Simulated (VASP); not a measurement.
A convergence study with VASP on MoS2 (space group R3m): a few settings are varied, all else stays as given below, so the limit is that of these other settings.

```xyz
3
Lattice="1.6001 0.9238 6.5145 -1.6001 0.9238 6.5145 0.0000 -1.8476 6.5145" Properties=species:S:1:pos:R:3 pbc="T T T"
Mo     0.0000     0.0000    19.5892
S      0.0000     0.0000     8.0702
S      0.0000     0.0000     4.9504
```

These are PBE GGA, VASP's PBE PAW potentials (set 64) (plane waves; VASP 6.6.1) values and carry that method's errors. The last row used: 300 eV cut-off, 9×9×9 Γ-centred mesh, Fermi-Dirac smearing of 0.020 eV, potentials Mo_sv S.

E is VASP's energy extrapolated to zero smearing, not the free energy, which falls as the smearing widens. Gaps are read on the run's mesh, which can miss a band edge.

| setting | E (eV/atom) | pressure (GPa) | largest force (eV/Å) | gap on the mesh (eV) | irreducible k-points |
|---|---|---|---|---|---|
| SIGMA = 1.0 | -7.0442 | 8.75 | 1.314 | 1.130 | 85 |
| SIGMA = 0.5 | -7.2034 | 0.90 | 1.190 | 1.070 | 85 |
| SIGMA = 0.2 | -7.2632 | -0.89 | 1.427 | 1.056 | 85 |
| SIGMA = 0.1 | -7.2651 | -0.93 | 1.441 | 1.055 | 85 |
| SIGMA = 0.02 | -7.2652 | -0.93 | 1.441 | 1.055 | 85 |

VASP warned of too few bands at SIGMA = 1.0; SIGMA = 0.5.

Left out are rungs that failed or repeat a setting and relaxations that didn't move; long series are thinned to 24 rows.

The structure comes from a computed database's MoS2 entry (space group no. 160); how it stands against other phases isn't given here. The cell was not relaxed at this level, and Mo sits slightly off the midplane between its two sulfur layers, so large forces remain on the atoms. At SIGMA = 1.0 and 0.5 the highest band is occupied, so these two rows also carry an error from too few bands.
